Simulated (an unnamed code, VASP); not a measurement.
# AlGa3N4 (random wurtzite alloy of AlN and GaN): VASP beside the unnamed code, part 2 of 2

Aim: how closely do two programs agree when they are given the same cell, functional and k mesh? Of the first pair: The structure shown is the start of the unnamed-code relaxation below; VASP solves that cell, so the two are compared at the walk's first step.

VASP 6.6.1 and the unnamed code.

So far: Starting point; the unnamed code: relaxation, PBE.

**3. VASP: single point, PBE, start cell, pair 1**

Level of this step: PBE; plane waves and PAW (Ga_d, N, Al) (VASP).

The same cell, functional, mesh and smearing now go to VASP, with its own data sets.

Lines of VASP's logs that name or quote its potential files are left out.

INCAR reads:

```
SYSTEM = AlGa3N4
PREC = Accurate
ENCUT = 520
EDIFF = 1E-06
NELM = 120
ISMEAR = 0
SIGMA = 0.05
LREAL = Auto
ALGO = Normal
GGA = PE
NBANDS = 336
LORBIT = 11
LWAVE = .FALSE.
LCHARG = .FALSE.
ISIF = 2
LASPH = .TRUE.
GGA_COMPAT = .FALSE.
EFERMI = MIDGAP
NCORE = 2
```

POSCAR reads:

```
AlGa3N4
1.0
    9.5094000000      0.0000000000      0.0000000000
   -4.7547000000      8.2353800000      0.0000000000
    0.0000000000      0.0000000000     10.2684000000
Ga N Al
27 36 9
Direct
    0.0017549122      0.0021006924      0.0010517705
    0.0014323748      0.0016028404      0.4991332632
    0.9993499447      0.3363657779      0.0004382377
    0.1087411884      0.5546435016      0.2485197304
    0.0017395865      0.3377379064      0.4964940984
    0.9962880699      0.6649844937      0.9973705738
    0.9940247359      0.6639280762      0.5025515173
    0.1144921544      0.8900985747      0.7490943088
    0.3336521416      0.9980717344      0.5020256320
    0.4452825363      0.2220055419      0.7490456157
    0.3367050252      0.3325893887      0.9994059445
    0.3364484953      0.3355886431      0.5021424954
    0.4506265814      0.5595491647      0.7518600756
    0.3295640915      0.6664051932      0.9988703206
    0.4416625171      0.8861643300      0.2500681703
    0.4465022581      0.8916164160      0.7488216275
    0.6703812592      0.0034121073      0.0017821666
    0.7793541629      0.2224305375      0.2483541740
    0.6678502953      0.0037763892      0.5026002104
    0.7824107741      0.2205726997      0.7534766858
    0.6657306416      0.3330386697      0.9982665264
    0.6650465546      0.3326379596      0.4968544272
    0.7755547587      0.5548742135      0.7488800592
    0.6655373543      0.6664901923      0.0015679171
    0.7763254165      0.8864678983      0.2494156831
    0.6667587864      0.6609409645      0.5028339371
    0.7771800005      0.8896492937      0.7487631958
    0.1109719557      0.2250776528      0.0612656305
    0.9967766442      0.0015664122      0.3097464065
    0.1094934232      0.2244340880      0.5612948463
    0.0029639857      0.0046870940      0.8099509174
    0.1048247622      0.5522999546      0.0610805968
    0.9988133682      0.3345565111      0.3116259593
    0.1102802009      0.5547770716      0.5620057653
    0.9995290028      0.3349572212      0.8101943828
    0.1108272383      0.8875850295      0.0592010440
    0.9968088682      0.6645959264      0.3102333372
    0.1114577884      0.8886778752      0.5630575357
    0.0017190838      0.6703151524      0.8080518873
    0.4471234902      0.2227219630      0.0603015075
    0.3306739908      0.9988245837      0.3126874683
    0.4448483865      0.2193705694      0.5590062717
    0.3317680895      0.0000242855      0.8129211951
    0.4456969697      0.5582498925      0.0622492306
    0.3344116938      0.3368150589      0.3138074091
    0.4497640206      0.5621355663      0.5605547115
    0.3356242457      0.3356857850      0.8078863309
    0.4443066349      0.8888235880      0.0657453936
    0.3317639796      0.6665144778      0.3103794165
    0.4409069444      0.8882285942      0.5624147871
    0.3369450473      0.6696837304      0.8101262125
    0.7806720851      0.2251505091      0.0577499903
    0.6683003997      0.9981567335      0.3127264228
    0.7752897994      0.2258062166      0.5634470804
    0.6685037917      0.0034849637      0.8110903354
    0.7768254717      0.5557120619      0.0632036150
    0.6676888659      0.3326015314      0.3096295431
    0.7794925672      0.5581648934      0.5617136068
    0.6647646563      0.3315693993      0.8123368782
    0.7816868365      0.8960970836      0.0606618363
    0.6681364965      0.6656523439      0.3106813135
    0.7800624026      0.8880950242      0.5571754119
    0.6642217600      0.6656887721      0.8109442562
    0.1110606669      0.2221633974      0.2481399244
    0.1106176369      0.2239483788      0.7472634490
    0.1068279848      0.5521420991      0.7499318297
    0.1093083318      0.8893214399      0.2537688442
    0.3371890144      0.0010442748      0.0005453625
    0.4466708790      0.2270326324      0.2481983561
    0.4439600605      0.5523363828      0.2490943088
    0.3323104564      0.6655673448      0.5002629426
    0.7748792104      0.5535020849      0.2491527404
```

KPOINTS reads:

```
Automatic mesh
0
Gamma
1 1 1
0 0 0
```

Potentials, in the order of the species: Ga_d, N and Al (PBE family, release 64).

Launch:

```bash
$ mpirun -np 8 vasp_gam
```

Numbers of over 12 decimals in the logs are rounded to 6 here.

What it wrote:

```text
[banner, memory and clock lines left out]
running    8 mpi-ranks, on    1 nodes
[...]
LDA part: xc-table for (Slater+PW92), standard interpolation
 POSCAR, INCAR and KPOINTS ok, starting setup
[...]
entering main loop
       N       E                     dE             d eps       ncg     rms          rms(c)
DAV:   1     0.131927440738E+05    0.13193E+05   -0.20497E+05   728   0.328E+03
DAV:   2     0.319945613973E+04   -0.99933E+04   -0.93905E+04   672   0.960E+02
DAV:   3     0.266009092339E+02   -0.31729E+04   -0.29401E+04   840   0.347E+02
DAV:   4    -0.473290832924E+03   -0.49989E+03   -0.48305E+03   768   0.141E+02
[...]
DAV:  17    -0.455379436294E+03   -0.32596E-04   -0.49967E-04  1184   0.754E-02    0.143E-02
DAV:  18    -0.455379440671E+03   -0.43772E-05   -0.76597E-05   896   0.453E-02    0.779E-03
DAV:  19    -0.455379440577E+03    0.93933E-07   -0.62217E-06   624   0.346E-02
   1 F= -.45537944E+03 E0= -.45537944E+03  d E =0.000000E+00
```

From OUTCAR (step 3):

```text
 POSITION                                       TOTAL-FORCE (eV/Angst)
 -----------------------------------------------------------------------------------
      0.00670      0.01730      0.01080         0.277772     -0.018221     -0.434323
      0.00600      0.01320      5.12530         0.023388      0.002373      0.033901
      7.90390      2.77010      0.00450         0.555046     -0.428111     -0.399915
     -1.60310      4.56770      2.55190         0.001406      0.351703      0.333926
     -1.58930      2.78140      5.09820        -0.348041     -0.539697      0.587324
      6.31230      5.47640     10.24140         0.030204      0.455979      0.150301
      6.29580      5.46770      5.16040         1.102012      0.609905     -0.660832
     -3.14340      7.33030      7.69200        -0.678699      0.262134      0.303312
     -1.57270      8.21950      5.15500        -0.400393     -0.020822     -0.540010
      3.17880      1.82830      7.69150        -0.111421     -0.089409     -0.027093
      1.62050      2.73900     10.26230        -0.641853      0.304330     -0.290361
      1.60380      2.76370      5.15620        -0.344610     -0.073031      0.107361
      1.62470      4.60810      7.72040        -1.024432     -0.480478     -0.433000
     -0.03460      5.48810     10.25680         0.274005      0.116172      0.172482
[...]
-----------------------------------------------------------------------------------
    total drift:                                0.006021     -0.003724     -0.019376

  FREE ENERGIE OF THE ION-ELECTRON SYSTEM (eV)
  ---------------------------------------------------
  free  energy   TOTEN  =      -455.3794405770 eV

  energy  without entropy=     -455.3794405770  energy(sigma->0) =     -455.37944058

[... 1 further part left out ...]
```

The run ends at a pressure of 5.74 GPa, with forces up to 1.6 eV/Å.

**4. Comparison**

Known differences besides the potentials themselves: the cutoff is 420 eV in the unnamed code and 520 eV in VASP (PREC = Accurate, projectors in real space). Total energies have different zeros and are not compared.

Forces on 9 of the 72 atoms, those with the largest forces and the largest differences (eV/Å; atoms numbered as in POSCAR):

```
atom        unnamed x, y, z           VASP x, y, z
Ga26  -0.411, 1.239, -0.941  -0.411, 1.232, -0.934
 N29   1.399, 0.507, -0.552   1.411, 0.512, -0.562
 N33  1.088, -0.622, -0.845  1.100, -0.626, -0.843
 N36    0.850, 0.643, 0.987    0.862, 0.654, 1.000
 N37  -0.814, 0.598, -0.284  -0.827, 0.606, -0.299
 N45  0.109, -0.527, -1.481  0.109, -0.528, -1.497
 N48  -0.508, 0.530, -1.341  -0.526, 0.538, -1.333
 N49   0.928, -0.893, 0.757   0.943, -0.895, 0.766
 N63    0.884, 0.640, 0.392    0.867, 0.630, 0.383
```

The forces differ by 7.0 meV/Å r.m.s., which is 1.3 % of the r.m.s. force of 0.555 eV/Å (both taken over all components).

**5. The unnamed code: relaxation, PBE**

This run makes the geometry at which the two programs are then compared. The cell compared in this pair holds 826.65 Å³, against 804.15 Å³ for the pair before.

The structure compared here is the end of the unnamed-code relaxation.

This is the run of step 2 again, met here at its other cell.

**6. VASP: single point, PBE, relaxed cell, pair 2**

The same cell, functional, mesh and smearing now go to VASP, with its own data sets.

Edit INCAR of step 3 so:

```diff
@@ -2,3 +2,3 @@
 PREC = Accurate
-ENCUT = 520
+ENCUT = 600
 EDIFF = 1E-06
```

POSCAR reads:

```
AlGa3N4
1.0
    9.6084360000      0.0000640000      0.0001580000
   -4.8041630000      8.3216030000     -0.0002440000
    0.0001700000     -0.0002050000     10.3386210000
Ga N Al
27 36 9
Direct
    0.0022200000      0.0016400000      0.0010400000
    0.0015500000      0.0017900000      0.4987900000
    0.0015100000      0.3340500000      0.9986100000
    0.1120800000      0.5562600000      0.2510500000
    0.0022900000      0.3351000000      0.5011900000
    0.0007600000      0.6682000000      0.0010100000
    0.0014800000      0.6674300000      0.4988500000
    0.1121800000      0.8900400000      0.7514100000
    0.3332000000      0.0000300000      0.4976100000
    0.4428900000      0.2219500000      0.7514100000
    0.3331100000      0.3333300000      0.0025700000
    0.3325400000      0.3339400000      0.4979100000
    0.4425500000      0.5548900000      0.7489200000
    0.3336000000      0.6672900000      0.9997700000
    0.4427300000      0.8881600000      0.2497600000
    0.4422700000      0.8887500000      0.7500000000
    0.6656100000      0.0002700000      0.9994800000
    0.7787900000      0.2240200000      0.2496000000
    0.6655100000      0.9996700000      0.4996500000
    0.7794300000      0.2242100000      0.7498000000
    0.6654000000      0.3337300000      0.0021100000
    0.6661600000      0.3339600000      0.4973600000
    0.7785900000      0.5561000000      0.7498100000
    0.6658000000      0.6659400000      0.0019600000
    0.7791500000      0.8887400000      0.2496000000
    0.6656500000      0.6666000000      0.4974300000
    0.7790500000      0.8898700000      0.7497800000
    0.1108000000      0.2231400000      0.0666600000
    0.0063200000      0.0036800000      0.3071400000
    0.1120300000      0.2226800000      0.5662900000
    0.0032800000      0.0065400000      0.8100500000
    0.1113700000      0.5558500000      0.0615500000
    0.0034000000      0.3311000000      0.3106300000
    0.1166900000      0.5594200000      0.5637200000
    0.0062200000      0.3370800000      0.8064600000
    0.1163200000      0.8919300000      0.0642700000
    0.9977200000      0.6704100000      0.3070700000
    0.1116600000      0.8897000000      0.5611900000
    0.0029300000      0.6643100000      0.8096500000
    0.4414800000      0.2173400000      0.0646400000
    0.3306100000      0.0034200000      0.3065600000
    0.4440700000      0.2225800000      0.5605500000
    0.3334200000      0.0006900000      0.8182900000
    0.4437800000      0.5562600000      0.0671100000
    0.3332600000      0.3335300000      0.3053100000
    0.4416400000      0.5582800000      0.5578700000
    0.3280000000      0.3315100000      0.8110800000
    0.4414600000      0.8914300000      0.0592100000
    0.3361200000      0.6645400000      0.3153800000
    0.4408900000      0.8841300000      0.5586300000
    0.3278900000      0.6641900000      0.8092100000
    0.7789500000      0.2232000000      0.0598100000
    0.6665200000      0.0003600000      0.3100700000
    0.7778100000      0.2234100000      0.5596100000
    0.6662300000      0.0004000000      0.8095300000
    0.7785200000      0.5564500000      0.0662300000
    0.6635400000      0.3364000000      0.3059400000
    0.7779700000      0.5562100000      0.5596800000
    0.6663500000      0.3339800000      0.8120500000
    0.7782900000      0.8897700000      0.0600200000
    0.6638300000      0.6615200000      0.3064600000
    0.7784000000      0.8890500000      0.5593700000
    0.6658800000      0.6665100000      0.8114200000
    0.1127800000      0.2229500000      0.2508100000
    0.1117100000      0.2236400000      0.7510200000
    0.1115100000      0.5557300000      0.7498100000
    0.1114900000      0.8903000000      0.2496900000
    0.3329400000      0.0009100000      0.0034100000
    0.4433400000      0.2231800000      0.2496800000
    0.4436700000      0.5548800000      0.2521300000
    0.3326100000      0.6668200000      0.5008200000
    0.7774800000      0.5562900000      0.2505900000
```

KPOINTS is that of step 3.

Launch:

```bash
$ mpirun -np 8 vasp_gam
```

What it wrote:

```text
[... set-up lines as in an earlier step ...]
 entering main loop
       N       E                     dE             d eps       ncg     rms          rms(c)
DAV:   1     0.141689755173E+05    0.14169E+05   -0.22228E+05   720   0.353E+03
DAV:   2     0.341702065816E+04   -0.10752E+05   -0.10149E+05   672   0.104E+03
DAV:   3     0.903975687205E+02   -0.33266E+04   -0.31213E+04   808   0.369E+02
DAV:   4    -0.461416108246E+03   -0.55181E+03   -0.53462E+03   712   0.147E+02
[...]
DAV:  18    -0.457360370722E+03   -0.69593E-05   -0.80138E-05   848   0.412E-02    0.511E-03
DAV:  19    -0.457360373504E+03   -0.27814E-05   -0.29163E-05   744   0.188E-02    0.469E-03
DAV:  20    -0.457360373548E+03   -0.44267E-07   -0.22389E-06   496   0.957E-03
   1 F= -.45736037E+03 E0= -.45736037E+03  d E =0.000000E+00
```

OUTCAR, selected parts (step 6):

```text
 POSITION                                       TOTAL-FORCE (eV/Angst)
 -----------------------------------------------------------------------------------
      0.01345      0.01365      0.01075        -0.003475     -0.000032      0.001810
      0.00638      0.01479      5.15680         0.002302     -0.001443      0.002841
     -1.59015      2.77963     10.32417        -0.002621      0.001725      0.004255
     -1.59541      4.62893      2.59539         0.001421     -0.003801     -0.004000
     -1.58779      2.78847      5.18153        -0.000380     -0.002047     -0.000340
     -3.20284      5.56049      0.01028         0.002966     -0.004131      0.001515
     -3.19214      5.55399      5.15726        -0.002865      0.003384      0.002978
     -3.19790      7.40641      7.76834         0.001688      0.000458     -0.001102
      3.20147      0.00017      5.14465        -0.003002      0.000251      0.001907
      3.18932      1.84685      7.76856         0.000864      0.001853      0.001163
      1.59929      2.77386      0.02654        -0.001546      0.000598      0.000095
      1.59097      2.77884      5.14767         0.000497     -0.001534      0.003245
      1.58656      4.61745      7.74273         0.001492     -0.001004     -0.000130
     -0.00023      5.55274     10.33613        -0.003687     -0.000225      0.001488
[...]
-----------------------------------------------------------------------------------
    total drift:                                0.000923     -0.001788      0.007292

  FREE ENERGIE OF THE ION-ELECTRON SYSTEM (eV)
  ---------------------------------------------------
  free  energy   TOTEN  =      -457.3603735480 eV

  energy  without entropy=     -457.3603735480  energy(sigma->0) =     -457.36037355

[... 1 part as in an earlier step ...]
```

The run ends at a pressure of -0.15 GPa, with forces up to 0.027 eV/Å.

**7. Comparison**

What differs besides the data sets and the points named for the pairs above, as far as they apply: the cutoff is 420 eV in the unnamed code and 600 eV in VASP (PREC = Accurate, projectors in real space). Total energies have different zeros and are not compared.

Both answers:

```
              quantity  unnamed  VASP  difference
        pressure (GPa)    0.00  -0.15       +0.15
gap on the k mesh (eV)   2.215  2.220      -0.005
```

The largest component of a force difference here is 22 meV/Å. A gap on the mesh is an upper bound, since the band edges may lie between its points.

**8. Outcome**

| Quantity | Value |
| --- | --- |
| r.m.s. force difference (single point, PBE, start cell, pair 1) | 1.3 % of the r.m.s. force |
| difference in gap on the k mesh (single point, PBE, relaxed cell, pair 2) | -0.0055 eV |
| r.m.s. force difference (single point, PBE, relaxed cell, pair 2) | 7.6 meV/Å |

In words: The r.m.s. force difference is 7.6 meV/Å (single point, PBE, relaxed cell, pair 2), within the 12 meV/Å picked in this series as the mark of a large difference. How closely two codes agree says nothing of how well the functional describes the real material.

[Lines on the potential files, build, host, timing and source positions are cut from VASP's logs without a mark.]

[Logs are printed without paths, hosts, clocks, repeated set-up lines and the standing remarks that a program may print on its own settings, such as how far it seeks lower states.]

[Hosts, paths, dates, database ids (printed as entryN), source tags and the programs' standing remarks are cut or masked in the printed files.]

[VASP runs that did not converge can be left out without a line of their own.]
